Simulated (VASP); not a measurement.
# Cd2SO (R-3m) in VASP: single point with PBE

Aim: the single point of Cd2SO with PBE.

All numbers are computed with VASP 6.6.1; they aren't measurements. Logs are shortened: lines on timing, memory, paths and dates and some standing lists are left out, and cuts for length are marked.

### 1 The cell of the first run

Symmetry: R-3m, No. 166, trigonal system. Conventional cell: a = 3.604 Å, b = 3.604 Å, c = 17.535 Å, α = 90.00°, β = 90.00°, γ = 120.00°. O (site symmetry -3m) has 6 Cd at 2.44 Å within 3.2 Å. Within 3.7 Å of S (site symmetry -3m) lie 6 Cd at 2.66 Å and 6 O at 3.59 Å and 6 S at 3.60 Å. Within 3.3 Å of Cd (site symmetry 3m) lie 3 O at 2.44 Å and 3 S at 2.66 Å and 3 Cd at 3.29 Å.

### 2 Single point, PBE

File INCAR:

```
PREC = Accurate ; ENCUT = 600
EDIFF = 1E-6 ; ISMEAR = -1
SIGMA = 0.02 ; LREAL = False
LASPH = True ; NELM = 120
ALGO = Normal ; ISIF = 2
LWAVE = False ; LCHARG = False
GGA = PE ; NBANDS = 26
GGA_COMPAT = False
```

File KPOINTS:

```
Automatic mesh
0
Gamma
  6 6 6
```

File POSCAR:

```
Cd2SO
1.0
    1.8020862195      1.0404349639      5.8449877754
   -1.8020862195      1.0404349639      5.8449877754
    0.0000000000     -2.0808699279      5.8449877754
O S Cd
1 1 2
Direct
    1.0000000000      0.0000000000      0.0000000000
    0.5000000000      0.5000000000      0.5000000000
    0.2608257439      0.2608257439      0.2608257439
    0.7391742561      0.7391742561      0.7391742561
```

Potentials or basis: VASP PAW PBE potentials, release 64 (O, S, Cd).

The run is started by

```console
cat potpaw_PBE.64/O/POTCAR potpaw_PBE.64/S/POTCAR potpaw_PBE.64/Cd/POTCAR > POTCAR
mpirun -np 1 vasp_std > vasp.out
```

OUTCAR:

```text
PREC = Accurate
   ENCUT = 600
   EDIFF = 1E-6
   ISMEAR = -1
   LREAL = False
   LASPH = True
   NELM = 120
   ISIF = 2
   GGA = PE

 ion  position               nearest neighbor table
   1  0.000  0.000  0.000-   4 2.44   4 2.44   3 2.44   3 2.44   4 2.44   3 2.44
   2  0.500  0.500  0.500-   3 2.66   3 2.66   4 2.66   4 2.66   3 2.66   4 2.66
   3  0.261  0.261  0.261-   1 2.44   1 2.44   1 2.44   2 2.66   2 2.66   2 2.66   4 3.29   4 3.29
                             4 3.29
   4  0.739  0.739  0.739-   1 2.44   1 2.44   1 2.44   2 2.66   2 2.66   2 2.66   3 3.29   3 3.29
                             3 3.29

  LATTYP: Found a trigonal (rhomboedric) cell.
 ALAT       =     6.2043453926
 COS(alpha) =     0.8312712095

  Lattice vectors:

 A1 = (   1.8020862195,   1.0404349639,   5.8449877754)
 A2 = (  -1.8020862195,   1.0404349639,   5.8449877754)
 A3 = (   0.0000000000,  -2.0808699279,   5.8449877754)

Analysis of symmetry for initial positions (statically):
=====================================================================
 Subroutine PRICEL returns:
 Original cell was already a primitive cell.

 Routine SETGRP: Setting up the symmetry group for a
 trigonal (rhombohedral) supercell.

 Subroutine GETGRP returns: Found 12 space group operations
 (whereof 12 operations were pure point group operations)
 out of a pool of 12 trial point group operations.

The static configuration has the point symmetry D_3d.

Analysis of symmetry for dynamics (positions and initial velocities):
=====================================================================
 Subroutine PRICEL returns:
 Original cell was already a primitive cell.

 Routine SETGRP: Setting up the symmetry group for a
 trigonal (rhombohedral) supercell.

 Subroutine GETGRP returns: Found 12 space group operations
 (whereof 12 operations were pure point group operations)
 out of a pool of 12 trial point group operations.

The dynamic configuration has the point symmetry D_3d.

 Subroutine INISYM returns: Found 12 space group operations
 (whereof 12 operations are pure point group operations),
 and found     1 'primitive' translations

----------------------------------------------------------------------------------------

                                     Primitive cell

  volume of cell :      65.7545

  direct lattice vectors                    reciprocal lattice vectors
     1.802086220  1.040434964  5.844987775     0.277456203  0.160189414  0.057028919
    -1.802086220  1.040434964  5.844987775    -0.277456203  0.160189414  0.057028919
     0.000000000 -2.080869928  5.844987775     0.000000000 -0.320378827  0.057028919

  length of vectors
     6.204345393  6.204345393  6.204345393     0.325414951  0.325414951  0.325414951

  position of ions in fractional coordinates (direct lattice)
     0.000000000  0.000000000  0.000000000
     0.500000000  0.500000000  0.500000000
     0.260825744  0.260825744  0.260825744
     0.739174256  0.739174256  0.739174256

  ion indices of the primitive-cell ions
   primitive index   ion index
                 1           1
                 2           2
                 3           3
                 4           4

----------------------------------------------------------------------------------------

 KPOINTS: Automatic mesh

Automatic generation of k-mesh.
 Grid dimensions read from file:
 generate k-points for:    6    6    6

 Generating k-lattice:

  Cartesian coordinates                     Fractional coordinates (reciprocal lattice)
     0.046242701  0.026698236  0.009504820     0.166666667  0.000000000  0.000000000
    -0.046242701  0.026698236  0.009504820     0.000000000  0.166666667  0.000000000
     0.000000000 -0.053396471  0.009504820     0.000000000  0.000000000  0.166666667

  Length of vectors
     0.054235825  0.054235825  0.054235825

  Shift w.r.t. Gamma in fractional coordinates (k-lattice)
     0.000000000  0.000000000  0.000000000

 Subroutine IBZKPT returns following result:
 ===========================================

 Found     32 irreducible k-points:

 Following reciprocal coordinates:
            Coordinates               Weight
  0.000000  0.000000  0.000000      1.000000
  0.166667 -0.000000 -0.000000      6.000000
  0.333333 -0.000000  0.000000      6.000000
  0.500000 -0.000000 -0.000000      3.000000
  0.166667  0.166667 -0.000000      6.000000
  0.333333  0.166667 -0.000000     12.000000
[... 16 lines left out ...]
  0.500000  0.500000  0.166667      6.000000
 -0.333333  0.500000  0.166667     12.000000
 [... further k-points ...]
   k-points           NKPTS =     32   k-points in BZ     NKDIM =     32   number of bands    NBANDS=     26
   number of dos      NEDOS =    301   number of ions     NIONS =      4
   total plane-waves  NPLWV = 125000
   dimension x,y,z NGX =    50 NGY =   50 NGZ =   50
   dimension x,y,z NGXF=   100 NGYF=  100 NGZF=  100
   ions per type =               1   1   2
   NGX,Y,Z   is equivalent  to a cutoff of  13.40, 13.40, 13.40 a.u.
   NGXF,Y,Z  is equivalent  to a cutoff of  26.80, 26.80, 26.80 a.u.
 SYSTEM =  unknown system
   PREC   = accura    normal or accurate (medium, high low for compatibility)
   ISTART =      0    job   : 0-new  1-cont  2-samecut
   ICHARG =      2    charge: 1-file 2-atom 10-const
   ISPIN  =      1    spin polarized calculation?
   LNONCOLLINEAR =      F non collinear calculations
   LSORBIT =      F    spin-orbit coupling
   LASPH  =      T    aspherical Exc in radial PAW
   ENCUT  =  600.0 eV  44.10 Ry    6.64 a.u.  12.39 12.39 12.39*2*pi/ulx,y,z
   NELM   =    120;   NELMIN=  2; NELMDL= -5     # of ELM steps
   EDIFF  = 0.1E-05   stopping-criterion for ELM
   LREAL  =      F    real-space projection
   EDIFFG = 0.1E-04   stopping-criterion for IOM
   NSW    =      0    number of steps for IOM
   IBRION =     -1    ionic relax: 0-MD 1-quasi-New 2-CG
   NFREE  =      0    steps in history (QN), initial steepest desc. (CG)
   ISIF   =      2    stress and relaxation
   ISYM   =      2    0-nonsym 1-usesym 2-fastsym
   POTIM  = 0.5000    time-step for ionic-motion
   TEBEG  =    0.0;   TEEND  =   0.0 temperature during run
   PSTRESS=    0.0 pullay stress
   NELECT =      36.0000    total number of electrons
   NUPDOWN=      -1.0000    fix difference up-down
   EMIN   =  10.00;   EMAX   =-10.00  energy-range for DOS
   EFERMI =   0.00;   METHOD = LEGACY
   ISMEAR =    -1;   SIGMA  =   0.02  broadening in eV -4-tet -1-fermi 0-gaus
   EFERMI_NEDOS =   21; number of points for ismear=-14 and -15
   IALGO  =     38    algorithm
   IMIX   =      4    mixing-type and parameters
     AMIX     =   0.40;   BMIX     =  1.00
     AMIX_MAG =   1.60;   BMIX_MAG =  1.00
  volume/ion in A,a.u.               =      16.44       110.93
  Fermi-wavevector in a.u.,A,eV,Ry     =   1.339267  2.530848 24.403905  1.793636
  Thomas-Fermi vector in A             =   2.467672
   LORBIT       =      0    0 simple, 1 ext, 2 COOP (PROOUT), +10 PAW based schemes
   GGA     = PE    functional components
   LHFCALC =     F    Hartree Fock is set to
   AEXX    =    0.0000 exact exchange contribution
   IVDW    =     0    specifies the selected vdW correction
   LEPSILON=     F    determine dielectric tensor
   LRPA    =     F    only Hartree local field effects (RPA)
 non-spin polarized calculation
  energy-cutoff  :      600.00
  volume of cell :       65.75
 maximum number of plane-waves:      2210
 NGX is ok and might be reduce to    50
   NGX = 25   NGY = 25   NGZ = 25

 number of electron      36.0000002 magnetization

 Free energy of the ion-electron system (eV)
  ---------------------------------------------------
  ext. energy  EPLUGINS =         0.00000000
  ---------------------------------------------------
  free energy    TOTEN  =       -13.22177418 eV

  energy without entropy =      -13.22100964  energy(sigma->0) =      -13.22139191

 E-fermi :   3.1852     XC(G=0): -11.0187

 val. band max:        3.1730687737   @ k =   0.1667   0.1667   0.1667
 cond. band min:       3.2080001619   @ k =   0.0000   0.0000   0.0000
 fundamental gap:      0.0349313882
 Fermi energy:         3.1852167576

 k-point     1 :       0.0000    0.0000    0.0000
  band No.  band energies     occupation
      1     -14.1534      2.00000
      2      -9.7189      2.00000
      3      -5.1250      2.00000
      4      -5.0304      2.00000
      5      -5.0304      2.00000
      6      -4.6598      2.00000
[... 18 lines left out ...]
     25      14.1159      0.00000
     26      14.1696      0.00000

 k-point     2 :       0.1667   -0.0000   -0.0000
  band No.  band energies     occupation
      1     -14.0957      2.00000
      2      -9.5857      2.00000
      3      -5.0115      2.00000
      4      -4.9474      2.00000
      5      -4.8331      2.00000
      6      -4.7126      2.00000
[... 18 lines left out ...]
     25      13.4081      0.00000
     26      13.4102      0.00000

 k-point     3 :       0.3333   -0.0000    0.0000
  band No.  band energies     occupation
      1     -13.9854      2.00000
      2      -9.2447      2.00000
      3      -4.9597      2.00000
      4      -4.8474      2.00000
      5      -4.8300      2.00000
      6      -4.7308      2.00000
[... 18 lines left out ...]
     25      12.7727      0.00000
     26      13.9740      0.00000

 k-point     4 :       0.5000   -0.0000   -0.0000
  band No.  band energies     occupation
      1     -13.9325      2.00000
      2      -9.0351      2.00000
      3      -4.8576      2.00000
      4      -4.8557      2.00000
      5      -4.8494      2.00000
      6      -4.7344      2.00000
[... 18 lines left out ...]
     25      13.7970      0.00000
     26      14.2859      0.00000
[... 496 lines left out ...]
      1     -13.9331      2.00000
      2      -9.0409      2.00000
      3      -5.0087      2.00000
      4      -4.9558      2.00000
      5      -4.8131      2.00000
      6      -4.7559      2.00000
[... 18 lines left out ...]
     25      12.5566      0.00000
     26      13.1007      0.00000

 k-point    23 :       0.5000    0.5000    0.1667
  band No.  band energies     occupation
      1     -13.9821      2.00000
      2      -9.2446      2.00000
      3      -4.9809      2.00000
      4      -4.9586      2.00000
      5      -4.8868      2.00000
      6      -4.7999      2.00000
[... 18 lines left out ...]
     25      12.8316      0.00000
     26      13.8691      0.00000

 k-point    24 :      -0.3333    0.5000    0.1667
  band No.  band energies     occupation
      1     -13.9324      2.00000
      2      -9.0334      2.00000
      3      -4.9542      2.00000
      4      -4.8995      2.00000
      5      -4.8515      2.00000
      6      -4.8281      2.00000
[... 18 lines left out ...]
     25      12.5467      0.00000
     26      14.3897      0.00000

 [... further k-points ...]
[... 5 lines left out ...]
  --------------------------------------------------------------------------------------
  -------------------------------------------------------------------------------------
  Total        1.4799013      1.4799013      1.5810767      0.0000000     -0.0000000     -0.0000000
  in kB       36.0593559     36.0593559     38.5246031      0.0000000     -0.0000000     -0.0000000
  external PRESSURE =      36.8811050 kB  Pullay stress =       0.0000000 kB

 VOLUME and BASIS-vectors are now :
 -----------------------------------------------------------------------------
  energy-cutoff  :      600.00
  volume of cell :       65.75
      direct lattice vectors                 reciprocal lattice vectors
     1.802086220  1.040434964  5.844987775     0.277456203  0.160189414  0.057028919
    -1.802086220  1.040434964  5.844987775    -0.277456203  0.160189414  0.057028919
     0.000000000 -2.080869928  5.844987775     0.000000000 -0.320378827  0.057028919

 POSITION                                       TOTAL-FORCE (eV/Angst)
 -----------------------------------------------------------------------------------
      0.00000      0.00000      0.00000        -0.000000      0.000000      0.000000
      0.00000     -0.00000      8.76748         0.000000      0.000000      0.000000
      0.00000     -0.00000      4.57357        -0.000000      0.000000     -0.063360
      0.00000     -0.00000     12.96139        -0.000000     -0.000000      0.063360
 -----------------------------------------------------------------------------------
    total drift:                                0.000000     -0.000000      0.000000

  FREE ENERGIE OF THE ION-ELECTRON SYSTEM (eV)
  ---------------------------------------------------
  free  energy   TOTEN  =       -13.2217741791 eV

  energy  without entropy=      -13.2210096417  energy(sigma->0) =      -13.22139191
```

Wall time 2.3 min (1 thread of Intel Xeon 8481C, shared host); peak memory 0.39 GiB.

Results:

```yaml
Free_energy: -13.2218 eV
Pressure: 3.7 GPa
Largest_force: 0.063 eV/Å
Band_gap_on_the_k_mesh: zero (bands 18 and 19 overlap by 0.03 eV)
```

Forces in eV/Å, atoms in the order of the input:
```
O    0.000  0.000  0.000
S    0.000  0.000  0.000
Cd   0.000  0.000 -0.063
Cd   0.000  0.000  0.063
```

Levels at points of the mesh, in eV from the Fermi level:
| k point | band 14 | band 15 | band 16 | band 17 | band 18 | band 19 | band 20 | band 21 | band 22 | band 23 |
| --- | --- | --- | --- | --- | --- | --- | --- | --- | --- | --- |
| (0.00, 0.00, 0.00) | -1.80 | -1.80 | -1.50 | -0.97 | 0.02 | 0.02 | 4.24 | 7.11 | 7.47 | 7.47 |
| (0.50, 0.00, 0.00) | -4.40 | -2.48 | -2.29 | -2.22 | -0.99 | 2.54 | 3.89 | 5.42 | 6.03 | 7.51 |
| (0.50, 0.50, 0.00) | -4.73 | -2.77 | -2.60 | -0.58 | -0.36 | 0.81 | 3.50 | 5.58 | 6.98 | 7.66 |
| (0.50, 0.50, 0.50) | -3.07 | -1.68 | -1.68 | -0.12 | -0.12 | 1.62 | 3.49 | 6.74 | 8.55 | 8.55 |

Caveat: the cell stands under pressure; semilocal functionals underestimate gaps, and a narrow one can read as zero.

The gap in the log of VASP goes by the Fermi energy; the results here count the filled bands.